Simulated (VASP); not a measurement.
Computed with LDA (Ceperley-Alder, Perdew-Zunger), VASP's LDA PAW potentials (set 64) (plane waves; VASP 6.6.1).

Input for VASP

File KPOINTS:
```
Regular mesh
0
gamma
  4 6 6
0 0 0
```

**POSCAR**
```
ZnS
1
    5.2937988638     0.0000000000     0.0000000000
    0.0000000000     3.7486298858     0.0000000000
    0.0000000000     0.0000000000     3.7486298858
Zn S
2 2
Direct
  0.0000000000   0.0000000000   0.0000000000
  0.5000000000   0.5000000000   0.5000000000
  0.2500000000   0.0000000000   0.5000000000
  0.7500000000   0.5000000000   0.0000000000
```

### INCAR
```
# general
SYSTEM             =ZnS
PREC               =Accurate
ENCUT              =500   # plane-wave cut-off (eV)
LREAL              =.FALSE.
LASPH              =.TRUE.   # aspherical one-centre terms

# electronic loop
EDIFF              =1E-6   # SCF stop (eV)
NELM               =100   # most electronic steps
ALGO               =Normal
LMAXMIX            =4   # l cut-off of mixed one-centre charges

# smearing
ISMEAR             =0   # Gaussian
SIGMA              =0.05   # width (eV)

# ions
IBRION             =2   # conjugate gradients
NSW                =30   # most ionic steps
ISIF               =3
EDIFFG             =-0.01   # ionic stop

# output
LWAVE              =.FALSE.
LCHARG             =.FALSE.

# other
LATTICE_CONSTRAINTS=.FALSE. .FALSE. .TRUE.
```

POTCAR, in this order: Zn S (LDA.64 set). Program: vasp_std.

Output

OSZICAR:
```
       N       E                     dE             d eps       ncg     rms          rms(c)
DAV:   1     0.229321267275E+03    0.22932E+03   -0.17471E+04  1320   0.197E+03
DAV:   2     0.467026721734E+01   -0.22465E+03   -0.21904E+03  1374   0.375E+02
DAV:   3    -0.167749626327E+02   -0.21445E+02   -0.21363E+02  1542   0.118E+02
DAV:   4    -0.172805606635E+02   -0.50560E+00   -0.50502E+00  1554   0.188E+01
DAV:   5    -0.172895486219E+02   -0.89880E-02   -0.89870E-02  1560   0.249E+00    0.112E+01
DAV:   6    -0.164308807662E+02    0.85867E+00   -0.21149E+00  1920   0.458E+01    0.837E+00
DAV:   7    -0.164402766354E+02   -0.93959E-02   -0.19108E+00  1362   0.847E+00    0.344E+00
DAV:   8    -0.164141153759E+02    0.26161E-01   -0.93666E-02  1752   0.343E+00    0.114E+00
DAV:   9    -0.164127839904E+02    0.13314E-02   -0.21792E-02  1822   0.216E+00    0.291E-01
DAV:  10    -0.164128368688E+02   -0.52878E-04   -0.73660E-04  1628   0.332E-01    0.192E-01
DAV:  11    -0.164128547458E+02   -0.17877E-04   -0.82842E-05  1600   0.108E-01    0.789E-02
DAV:  12    -0.164128502400E+02    0.45057E-05   -0.14681E-05  1712   0.433E-02    0.198E-02
DAV:  13    -0.164128504007E+02   -0.16065E-06   -0.56710E-07   810   0.679E-03
   1 F= -.16412850E+02 E0= -.16412850E+02  d E =-.164129E+02
       N       E                     dE             d eps       ncg     rms          rms(c)
DAV:   1    -0.164143730816E+02   -0.15228E-02   -0.28114E-03  1532   0.825E-01    0.828E-02
DAV:   2    -0.164141701164E+02    0.20297E-03   -0.61999E-04  1512   0.549E-01    0.367E-02
DAV:   3    -0.164140805093E+02    0.89607E-04   -0.33966E-05  1538   0.607E-02    0.177E-02
DAV:   4    -0.164139993778E+02    0.81131E-04   -0.47921E-06  1372   0.295E-02    0.622E-03
DAV:   5    -0.164139775577E+02    0.21820E-04   -0.87855E-07   714   0.218E-02    0.144E-03
DAV:   6    -0.164139743722E+02    0.31855E-05   -0.11645E-06   702   0.165E-02    0.132E-03
DAV:   7    -0.164139744744E+02   -0.10223E-06   -0.17795E-07   708   0.456E-03
   2 F= -.16413974E+02 E0= -.16413974E+02  d E =-.112407E-02
```

OUTCAR:
```
------------------------ aborting loop because EDIFF is reached ----------------------------------------
  FORCE on cell =-STRESS in cart. coord.  units (eV):
  Direction    XX          YY          ZZ          XY          YZ          ZX
  --------------------------------------------------------------------------------------
  Total        0.0524268      0.0381394      0.0381803      0.0000000      0.0000000      0.0000000
  in kB        1.1285431      0.8209917      0.8218725      0.0000000      0.0000000      0.0000000
  external PRESSURE =       0.9238025 kB  Pullay stress =       0.0000000 kB
  volume of cell :       74.43
      direct lattice vectors                 reciprocal lattice vectors
     5.293798864  0.000000000  0.000000000     0.188900263  0.000000000  0.000000000
     0.000000000  3.748629886  0.000000000     0.000000000  0.266764133  0.000000000
     0.000000000  0.000000000  3.750640296     0.000000000  0.000000000  0.266621142
  FREE ENERGIE OF THE ION-ELECTRON SYSTEM (eV)
  ---------------------------------------------------
  free  energy   TOTEN  =       -16.4139744744 eV

  energy  without entropy=      -16.4139744744  energy(sigma->0) =      -16.41397447

 reached required accuracy - stopping structural energy minimisation
```
(Selected blocks of OUTCAR.)

CONTCAR:
```
ZnS
   1.00000000000000
     5.2937988638000002    0.0000000000000000    0.0000000000000000
     0.0000000000000000    3.7486298857999998    0.0000000000000000
     0.0000000000000000    0.0000000000000000    3.7506402961208840
  Zn              S
     2     2
Direct
     0.0000000000000000    0.0000000000000000    1.0000000000000000
     0.5000000000000000    0.5000000000000000    0.5000000000000000
     0.2500000000000000    0.0000000000000000    0.5000000000000000
     0.7500000000000000    0.5000000000000000    0.0000000000000000
```

The compound is ZnS in the zinc blende structure. This bulk cell, without vacuum, stands for a (110) film held at an in-plane strain of +0 % and +0 % along the first two vectors, with only the third free to relax. Unstrained zinc blende is cubic, so the first vector should be √2 times each of the others. The small departures from that, and the third vector's growth from 3.7486 to 3.7506 Å, are numerical artefacts and not an effect of strain. The run also stopped with about 0.8 kB of stress left along the free direction. Symmetry was kept, so distortions that lower it aren't found.
